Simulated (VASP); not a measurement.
# LaS (F-43m) in VASP: a series of runs

The runs below take LaS through relaxation of cell and atoms, with PBEsol.

Everything below comes from runs of VASP 6.6.1. Logs are shortened: lines on timing, memory, paths and dates and some standing lists are left out, and cuts for length are marked.

**1. The cell of the first run**

Symmetry: F-43m, No. 216, cubic system. The conventional cell has a = 6.260 Å, b = 6.260 Å, c = 6.260 Å, α = 90.00°, β = 90.00°, γ = 90.00°. La (site symmetry -43m) has 4 S at 2.71 Å within 3.6 Å. Within 3.6 Å of S (site symmetry -43m) lie 4 La at 2.71 Å.

**2. Relaxation of cell and atoms, PBEsol**

INCAR reads:

```
  PREC = Accurate
  ENCUT = 500
  EDIFF = 1E-7
  ISMEAR = -1
  SIGMA = 0.05
  LREAL = F
  LASPH = T
  NELM = 200
  ALGO = Normal
  ISIF = 3
  LWAVE = F
  LCHARG = F
  GGA = PS
  IBRION = 2
  NSW = 80
  EDIFFG = -0.03
  GGA_COMPAT = F
  NELMIN = 4
  LMAXMIX = 6
```

KPOINTS reads:

```
regular mesh
0
Gamma
  7 7 7
```

POSCAR reads:

```
LaS
1.0
    0.0000000000      3.1300000000      3.1300000000
    3.1300000000      0.0000000000      3.1300000000
    3.1300000000      3.1300000000      0.0000000000
La S
1 1
Direct
    0.0000000000      0.0000000000      0.0000000000
    0.2500000000      0.2500000000      0.2500000000
```

Potentials or basis: VASP PAW PBE potentials, release 64 (La, S).

Command:

```bash
$ cat potpaw_PBE.64/La/POTCAR potpaw_PBE.64/S/POTCAR > POTCAR
$ mpirun -np 1 vasp_std > vasp.out
```

OUTCAR:

```text
PREC = Accurate
   ENCUT = 500
   EDIFF = 1E-7
   ISMEAR = -1
   LREAL = F
   LASPH = T
   NELM = 200
   ISIF = 3
   GGA = PS
   IBRION = 2
   NSW = 80
   EDIFFG = -0.03
   NELMIN = 4

 ion  position               nearest neighbor table
   1  0.000  0.000  0.000-   2 2.71   2 2.71   2 2.71   2 2.71
   2  0.250  0.250  0.250-   1 2.71   1 2.71   1 2.71   1 2.71

  LATTYP: Found a face centered cubic cell.
 ALAT       =     6.2600000000

  Lattice vectors:

 A1 = (   0.0000000000,   3.1300000000,   3.1300000000)
 A2 = (   3.1300000000,   0.0000000000,   3.1300000000)
 A3 = (   3.1300000000,   3.1300000000,   0.0000000000)

Analysis of symmetry for initial positions (statically):
=====================================================================
 Subroutine PRICEL returns:
 Original cell was already a primitive cell.

 Routine SETGRP: Setting up the symmetry group for a
 face centered cubic supercell.

 Subroutine GETGRP returns: Found 24 space group operations
 (whereof 24 operations were pure point group operations)
 out of a pool of 48 trial point group operations.

The static configuration has the point symmetry T_d .

Analysis of symmetry for dynamics (positions and initial velocities):
=====================================================================
 Subroutine PRICEL returns:
 Original cell was already a primitive cell.

 Routine SETGRP: Setting up the symmetry group for a
 face centered cubic supercell.

 Subroutine GETGRP returns: Found 24 space group operations
 (whereof 24 operations were pure point group operations)
 out of a pool of 48 trial point group operations.

The dynamic configuration has the point symmetry T_d .

 Subroutine INISYM returns: Found 24 space group operations
 (whereof 24 operations are pure point group operations),
 and found     1 'primitive' translations

----------------------------------------------------------------------------------------

                                     Primitive cell

  volume of cell :      61.3286

  direct lattice vectors                    reciprocal lattice vectors
     0.000000000  3.130000000  3.130000000    -0.159744409  0.159744409  0.159744409
     3.130000000  0.000000000  3.130000000     0.159744409 -0.159744409  0.159744409
     3.130000000  3.130000000  0.000000000     0.159744409  0.159744409 -0.159744409

  length of vectors
     4.426488450  4.426488450  4.426488450     0.276685433  0.276685433  0.276685433

  position of ions in fractional coordinates (direct lattice)
     0.000000000  0.000000000  0.000000000
     0.250000000  0.250000000  0.250000000

  ion indices of the primitive-cell ions
   primitive index   ion index
                 1           1
                 2           2

----------------------------------------------------------------------------------------

 KPOINTS: regular mesh

Automatic generation of k-mesh.
 Grid dimensions read from file:
 generate k-points for:    7    7    7

 Generating k-lattice:

  Cartesian coordinates                     Fractional coordinates (reciprocal lattice)
    -0.022820630  0.022820630  0.022820630     0.142857143  0.000000000  0.000000000
     0.022820630 -0.022820630  0.022820630     0.000000000  0.142857143  0.000000000
     0.022820630  0.022820630 -0.022820630     0.000000000  0.000000000  0.142857143

  Length of vectors
     0.039526490  0.039526490  0.039526490

  Shift w.r.t. Gamma in fractional coordinates (k-lattice)
     0.000000000  0.000000000  0.000000000

 Subroutine IBZKPT returns following result:
 ===========================================

 Found     20 irreducible k-points:

 Following reciprocal coordinates:
            Coordinates               Weight
  0.000000  0.000000  0.000000      1.000000
  0.142857  0.000000  0.000000      8.000000
  0.285714  0.000000  0.000000      8.000000
  0.428571  0.000000  0.000000      8.000000
  0.142857  0.142857  0.000000      6.000000
  0.285714  0.142857  0.000000     24.000000
[... 12 lines left out ...]
 -0.428571  0.428571  0.142857     24.000000
 -0.285714  0.428571  0.142857     24.000000
   k-points           NKPTS =     20   k-points in BZ     NKDIM =     20   number of bands    NBANDS=     12
   number of dos      NEDOS =    301   number of ions     NIONS =      2
   total plane-waves  NPLWV =  32768
   dimension x,y,z NGX =    32 NGY =   32 NGZ =   32
   dimension x,y,z NGXF=    64 NGYF=   64 NGZF=   64
   ions per type =               1   1
   NGX,Y,Z   is equivalent  to a cutoff of  12.02, 12.02, 12.02 a.u.
   NGXF,Y,Z  is equivalent  to a cutoff of  24.04, 24.04, 24.04 a.u.
 SYSTEM =  unknown system
   PREC   = accura    normal or accurate (medium, high low for compatibility)
   ISTART =      0    job   : 0-new  1-cont  2-samecut
   ICHARG =      2    charge: 1-file 2-atom 10-const
   ISPIN  =      1    spin polarized calculation?
   LNONCOLLINEAR =      F non collinear calculations
   LSORBIT =      F    spin-orbit coupling
[... 20 lines left out ...]
   IALGO  =     38    algorithm
   IMIX   =      4    mixing-type and parameters
     AMIX     =   0.40;   BMIX     =  1.00
     AMIX_MAG =   1.60;   BMIX_MAG =  1.00
  volume/ion in A,a.u.               =      30.66       206.93
  Fermi-wavevector in a.u.,A,eV,Ry     =   1.067424  2.017138 15.502385  1.139393
  Thomas-Fermi vector in A             =   2.203040
   LORBIT       =      0    0 simple, 1 ext, 2 COOP (PROOUT), +10 PAW based schemes
   GGA     = PS    functional components
   LHFCALC =     F    Hartree Fock is set to
   AEXX    =    0.0000 exact exchange contribution
   IVDW    =     0    specifies the selected vdW correction
   LEPSILON=     F    determine dielectric tensor
   LRPA    =     F    only Hartree local field effects (RPA)
 conjugate gradient relaxation of ions
 non-spin polarized calculation
  energy-cutoff  :      500.00
  volume of cell :       61.33
 maximum number of plane-waves:      1580
   NGX = 17   NGY = 17   NGZ = 17

--------------------------------------- Ionic step        1  -------------------------------------------

 number of electron      16.9999997 magnetization

 Free energy of the ion-electron system (eV)
  ---------------------------------------------------
  ext. energy  EPLUGINS =         0.00000000
  ---------------------------------------------------
  free energy    TOTEN  =       -12.87498734 eV

  energy without entropy =      -12.85834244  energy(sigma->0) =      -12.86666489

------------------------ aborting loop because EDIFF is reached ----------------------------------------

  FORCE on cell =-STRESS in cart. coord.  units (eV):
  Direction    XX          YY          ZZ          XY          YZ          ZX
  --------------------------------------------------------------------------------------
  -------------------------------------------------------------------------------------
  Total        1.9688408      1.9688408      1.9688408      0.0000000      0.0000000      0.0000000
  in kB       51.4349329     51.4349329     51.4349329      0.0000000      0.0000000      0.0000000
  external PRESSURE =      51.4349329 kB  Pullay stress =       0.0000000 kB

 VOLUME and BASIS-vectors are now :
 -----------------------------------------------------------------------------
  energy-cutoff  :      500.00
  volume of cell :       61.33
      direct lattice vectors                 reciprocal lattice vectors
     0.000000000  3.130000000  3.130000000    -0.159744409  0.159744409  0.159744409
     3.130000000  0.000000000  3.130000000     0.159744409 -0.159744409  0.159744409
     3.130000000  3.130000000  0.000000000     0.159744409  0.159744409 -0.159744409
[... 37 lines left out ...]
 POSITION                                       TOTAL-FORCE (eV/Angst)
 -----------------------------------------------------------------------------------
      0.00000      3.27865      3.27865         0.000000      0.000000      0.000000
      1.63932      1.63932      1.63932        -0.000000     -0.000000     -0.000000
 -----------------------------------------------------------------------------------
    total drift:                                0.000000      0.000000      0.000000

  FREE ENERGIE OF THE ION-ELECTRON SYSTEM (eV)
  ---------------------------------------------------
  free  energy   TOTEN  =       -12.9162662918 eV

  energy  without entropy=      -12.8991736632  energy(sigma->0) =      -12.90771998

--------------------------------------- Ionic step        3  -------------------------------------------

 number of electron      17.0000003 magnetization

 Free energy of the ion-electron system (eV)
  ---------------------------------------------------
  ext. energy  EPLUGINS =         0.00000000
  ---------------------------------------------------
  free energy    TOTEN  =       -12.95268500 eV

  energy without entropy =      -12.93588747  energy(sigma->0) =      -12.94428623

 E-fermi :   6.0695     XC(G=0):  -8.8082

 val. band max:        6.0689493365   @ k =  -0.2857   0.2857   0.0000
 cond. band min:       6.1894915753   @ k =   0.4286   0.2857   0.1429
 fundamental gap:      0.1205422388
 Fermi energy:         6.0695149683

 k-point     1 :       0.0000    0.0000    0.0000
  band No.  band energies     occupation
      1     -27.3308      2.00000
      2     -10.9995      2.00000
      3     -10.9995      2.00000
      4     -10.9995      2.00000
      5      -7.5531      2.00000
      6       1.4938      2.00000
      7       1.4938      2.00000
      8       1.4938      2.00000
      9       5.4946      1.99998
     10       7.4084      0.00000
     11       7.4084      0.00000
     12       7.4084      0.00000

 k-point     2 :       0.1429    0.0000    0.0000
  band No.  band energies     occupation
      1     -27.3259      2.00000
      2     -11.1413      2.00000
      3     -11.0104      2.00000
      4     -11.0104      2.00000
      5      -7.3943      2.00000
      6       1.4510      2.00000
      7       1.5738      2.00000
      8       1.5738      2.00000
      9       5.9139      1.91476
     10       7.1283      0.00000
     11       7.1283      0.00000
     12       7.3800      0.00000
[... 290 lines left out ...]
 POSITION                                       TOTAL-FORCE (eV/Angst)
 -----------------------------------------------------------------------------------
      0.00000      0.00000      0.00000         0.000000      0.000000      0.000000
      1.60802      1.60802      1.60802        -0.000000     -0.000000     -0.000000
 -----------------------------------------------------------------------------------
    total drift:                                0.000000      0.000000      0.000000

  FREE ENERGIE OF THE ION-ELECTRON SYSTEM (eV)
  ---------------------------------------------------
  free  energy   TOTEN  =       -12.9526849978 eV

  energy  without entropy=      -12.9358874692  energy(sigma->0) =      -12.94428623

 reached required accuracy - stopping structural energy minimisation
```

It took 44 s on 1 thread of Intel Xeon Platinum 8259CL at 2.50GHz (Skylake/Cascade Lake), shared host; peak memory 0.19 GiB.

What came out:

- Free energy: -12.9527 eV
- Relaxed volume: 33.26 Å³/atom
- Relaxed cell: a = 4.548 Å, b = 4.548 Å, c = 4.548 Å, α = 60.00°, β = 60.00°, γ = 60.00°
- Space group after relaxing (to 0.1 Å): F-43m (No. 216)
- Energy gained by relaxing: 38.8 meV/atom
- Ionic steps: 3
- Pressure after relaxing: 0.0 GPa
- Band gap on the k mesh: zero (an odd number of electrons rules out a gap without spin polarisation)

The path:
```csv
step,energy change (eV),largest force (eV/Å),pressure (GPa),volume (Å³)
1,0.0000,0.0000,5.14,61.33
2,-0.0413,0.0000,-2.79,70.49
3,-0.0777,0.0000,-0.01,66.53
```

Final structure:
```
CELL_PARAMETERS angstrom
0.00000 3.21605 3.21605
3.21605 0.00000 3.21605
3.21605 3.21605 0.00000
ATOMIC_POSITIONS crystal
La 0.00000 0.00000 0.00000
S 0.25000 0.25000 0.25000
```

Caveat: the PAW data sets were made with another functional, which shifts forces and pressure a little; spin-orbit coupling is left out, which moves the levels of the heavy elements; an odd number of electrons without spin polarisation forces a metal; a magnetic or distorted state may lie lower.

**3. Relaxation of cell and atoms, PBEsol, target pressure 15 GPa, at which the enthalpy is minimised**

INCAR reads:

```
SYSTEM = LaS
ALGO = Normal
EDIFF = 1E-7
EDIFFG = -0.03
ENCUT = 500
GGA = PS
GGA_COMPAT = .FALSE.
IBRION = 2
ISIF = 3
ISMEAR = -1
LASPH = .TRUE.
LCHARG = .FALSE.
LMAXMIX = 6
LREAL = .FALSE.
LWAVE = .FALSE.
NELM = 200
NELMIN = 4
NSW = 80
PREC = Accurate
PSTRESS = 150.0
SIGMA = 0.05
```

KPOINTS reads:

```
k-points
0
G
  7 7 7
  0 0 0
```

POSCAR is that of step 2.

Potentials or basis: VASP PAW PBE potentials, release 64 (La, S).

Command:

```bash
$ cat potpaw_PBE.64/La/POTCAR potpaw_PBE.64/S/POTCAR > POTCAR
$ mpirun -np 1 vasp_std > vasp.out
```

Run time: 66 s. Hardware: 1 thread of Intel Xeon Platinum 8259CL at 2.50GHz (Skylake/Cascade Lake), shared host; peak memory 0.2 GiB.

Results (log left out):

- Free energy: -12.4939 eV
- Relaxed volume: 27.50 Å³/atom
- Relaxed cell: a = 4.268 Å, b = 4.268 Å, c = 4.268 Å, α = 60.00°, β = 60.00°, γ = 60.00°
- Space group after relaxing (to 0.1 Å): F-43m (No. 216)
- Energy change on relaxing (the run minimises the enthalpy): +190.5 meV/atom
- Ionic steps: 4
- Pressure after relaxing: 14.9 GPa
- Band gap on the k mesh: zero (an odd number of electrons rules out a gap without spin polarisation)

Step by step:
```tsv
step	energy change (eV)	largest force (eV/Å)	pressure (GPa)	volume (Å³)
1	0.0000	0.0000	5.14	61.33
2	1.8348	0.0000	40.11	46.06
3	0.3545	0.0000	14.36	55.28
4	0.3811	0.0000	14.92	54.99
```

Final structure:
```
CELL_PARAMETERS angstrom
0.00000 3.01826 3.01826
3.01826 0.00000 3.01826
3.01826 3.01826 0.00000
ATOMIC_POSITIONS crystal
La 0.00000 0.00000 0.00000
S 0.25000 0.25000 0.25000
```

Levels at points of the mesh, in eV from the Fermi level:
| k point | band 5 | band 6 | band 7 | band 8 | band 9 | band 10 | band 11 | band 12 |
| --- | --- | --- | --- | --- | --- | --- | --- | --- |
| (0.00, 0.00, 0.00) | -13.93 | -5.06 | -5.06 | -5.06 | -0.41 | 1.53 | 1.90 | 1.90 |

Caveat: the cell is relaxed towards a set pressure, so the run minimises the enthalpy, not the energy; the PAW data sets were made with another functional, which shifts forces and pressure a little; spin-orbit coupling is left out, which moves the levels of the heavy elements; an odd number of electrons without spin polarisation forces a metal; a magnetic or distorted state may lie lower.

**4. Relaxation of cell and atoms, PBEsol, target pressure 30 GPa, at which the enthalpy is minimised**

INCAR reads:

```
ALGO = Normal ; EDIFF = 1E-7
EDIFFG = -0.03 ; ENCUT = 500
GGA = PS ; GGA_COMPAT = F
IBRION = 2 ; ISIF = 3
ISMEAR = -1 ; LASPH = T
LCHARG = F ; LMAXMIX = 6
LREAL = F ; LWAVE = F
NELM = 200 ; NELMIN = 4
NSW = 80 ; PREC = Accurate
PSTRESS = 300.0 ; SIGMA = 0.05
```

KPOINTS reads:

```
k-points
0
Gamma
  7 7 7
```

POSCAR is that of step 3.

Command:

```bash
$ cat potpaw_PBE.64/La/POTCAR potpaw_PBE.64/S/POTCAR > POTCAR
$ mpirun -np 1 vasp_std > vasp.out
```

Run time: 84 s. Hardware: 1 thread of Intel Xeon Platinum 8259CL at 2.50GHz (Skylake/Cascade Lake), shared host; peak memory 0.21 GiB.

The run converged. Its results:

- Free energy: -11.6689 eV
- Relaxed volume: 24.47 Å³/atom
- Relaxed cell: a = 4.106 Å, b = 4.106 Å, c = 4.106 Å, α = 60.00°, β = 60.00°, γ = 60.00°
- Space group after relaxing (to 0.1 Å): F-43m (No. 216)
- Energy change on relaxing (the run minimises the enthalpy): +603.0 meV/atom
- Ionic steps: 5
- Pressure after relaxing: 30.0 GPa
- Band gap on the k mesh: zero (an odd number of electrons rules out a gap without spin polarisation)

The path:
| step | energy change (eV) | largest force (eV/Å) | pressure (GPa) | volume (Å³) |
| --- | --- | --- | --- | --- |
| 1 | 0.0000 | 0.0000 | 5.14 | 61.33 |
| 2 | 12.9945 | 0.0000 | 199.26 | 28.05 |
| 3 | 0.8061 | 0.0000 | 23.09 | 51.37 |
| 4 | 1.1163 | 0.0000 | 28.51 | 49.44 |
| 5 | 1.2061 | 0.0000 | 30.02 | 48.95 |

Final structure:
```xyz
2
Lattice="0.0000 2.9034 2.9034 2.9034 0.0000 2.9034 2.9034 2.9034 0.0000" Properties=species:S:1:pos:R:3 pbc="T T T"
La    0.0000    0.0000    0.0000
S     1.4517    1.4517    1.4517
```

Levels at points of the mesh, in eV from the Fermi level:
```
           k point  band 4  band 5  band 6  band 7  band 8  band 9  band 10  band 11  band 12
(0.00, 0.00, 0.00)  -16.30  -14.01   -5.35   -5.35   -5.35   -0.30     1.61     1.61     2.24
```

Caveat: the cell is relaxed towards a set pressure, so the run minimises the enthalpy, not the energy; the volume moved by over 15 % at a fixed basis, so the end points are rough; the PAW data sets were made with another functional, which shifts forces and pressure a little; spin-orbit coupling is left out, which moves the levels of the heavy elements; an odd number of electrons without spin polarisation forces a metal; a magnetic or distorted state may lie lower.

**5. Relaxation of cell and atoms, PBEsol, target pressure 45 GPa, at which the enthalpy is minimised**

INCAR reads:

```
SYSTEM = LaS
PREC = Accurate
ENCUT = 500
EDIFF = 1E-7
ISMEAR = -1
SIGMA = 0.05
LREAL = .False.
LASPH = .True.
NELM = 200
ALGO = Normal
ISIF = 3
LWAVE = .False.
LCHARG = .False.
GGA = PS
IBRION = 2
NSW = 80
EDIFFG = -0.03
PSTRESS = 450.0
GGA_COMPAT = .False.
NELMIN = 4
LMAXMIX = 6
```

KPOINTS reads:

```
regular mesh
0
Gamma
  7 7 7
  0 0 0
```

POSCAR is that of step 4.

Command:

```bash
$ cat potpaw_PBE.64/La/POTCAR potpaw_PBE.64/S/POTCAR > POTCAR
$ mpirun -np 1 vasp_std > vasp.out
```

Wall time 83 s (1 thread of Intel Xeon Platinum 8259CL at 2.50GHz (Skylake/Cascade Lake), shared host); peak memory 0.23 GiB.

It converged, with:

| Quantity | Value |
| --- | --- |
| Free energy | -10.7176 eV |
| Relaxed volume | 22.42 Å³/atom |
| Relaxed cell | a = 3.988 Å, b = 3.988 Å, c = 3.988 Å, α = 60.00°, β = 60.00°, γ = 60.00° |
| Space group after relaxing (to 0.1 Å) | F-43m (No. 216) |
| Energy change on relaxing (the run minimises the enthalpy) | +1078.7 meV/atom |
| Ionic steps | 5 |
| Pressure after relaxing | 45.1 GPa |
| Band gap on the k mesh | zero (an odd number of electrons rules out a gap without spin polarisation) |

The path:
| step | energy change (eV) | largest force (eV/Å) | pressure (GPa) | volume (Å³) |
| --- | --- | --- | --- | --- |
| 1 | 0.0000 | 0.0000 | 5.14 | 61.33 |
| 2 | 47.0006 | 0.0000 | 917.56 | 15.48 |
| 3 | 1.0950 | 0.0000 | 28.14 | 49.56 |
| 4 | 1.6499 | 0.0000 | 37.24 | 46.83 |
| 5 | 2.1574 | 0.0000 | 45.11 | 44.85 |

Final structure:
```cif
data_structure
_symmetry_space_group_name_H-M 'P 1'
_symmetry_Int_Tables_number 1
_cell_length_a 3.9880
_cell_length_b 3.9880
_cell_length_c 3.9880
_cell_angle_alpha 60.000
_cell_angle_beta 60.000
_cell_angle_gamma 60.000
_cell_volume 44.85
loop_
_atom_site_label
_atom_site_type_symbol
_atom_site_fract_x
_atom_site_fract_y
_atom_site_fract_z
_atom_site_occupancy
La1 La 0.00000 0.00000 0.00000 1
S1 S 0.25000 0.25000 0.25000 1
```

Levels at points of the mesh, in eV from the Fermi level:
```csv
k point,band 6,band 7,band 8,band 9,band 10,band 11
"(0.00, 0.00, 0.00)",-5.56,-5.56,-5.56,-0.22,1.67,1.67
```

Caveat: the cell is relaxed towards a set pressure, so the run minimises the enthalpy, not the energy; the volume moved by over 15 % at a fixed basis, so the end points are rough; the PAW data sets were made with another functional, which shifts forces and pressure a little; spin-orbit coupling is left out, which moves the levels of the heavy elements; an odd number of electrons without spin polarisation forces a metal; a magnetic or distorted state may lie lower.

**6. Summary**

| cell | gap on the mesh (eV) | pressure (GPa) |
| --- | --- | --- |
| relaxed | none | 0.0 |
| relaxed to 15 GPa | none | 14.9 |
| relaxed to 30 GPa | none | 30.0 |
| relaxed to 45 GPa | none | 45.1 |

Alike in all rows: task relaxation of cell and atoms; level PBEsol; potentials or basis VASP PAW PBE potentials, release 64 (La, S); no spin polarisation; k mesh 7 × 7 × 7; cutoff (eV) 500; smearing fermi-dirac 0.05 eV.

Caveats: the PAW data sets were made with another functional, which shifts forces and pressure a little; spin-orbit coupling is left out, which moves the levels of the heavy elements; an odd number of electrons without spin polarisation forces a metal; a magnetic or distorted state may lie lower; the cell is relaxed towards a set pressure, so the run minimises the enthalpy, not the energy (at least some runs); the volume moved by over 15 % at a fixed basis, so the end points are rough (at least some runs).

Absolute energies hang on the potentials; compare differences alone.

The gap in the log of VASP goes by the Fermi energy; the results here count the filled bands.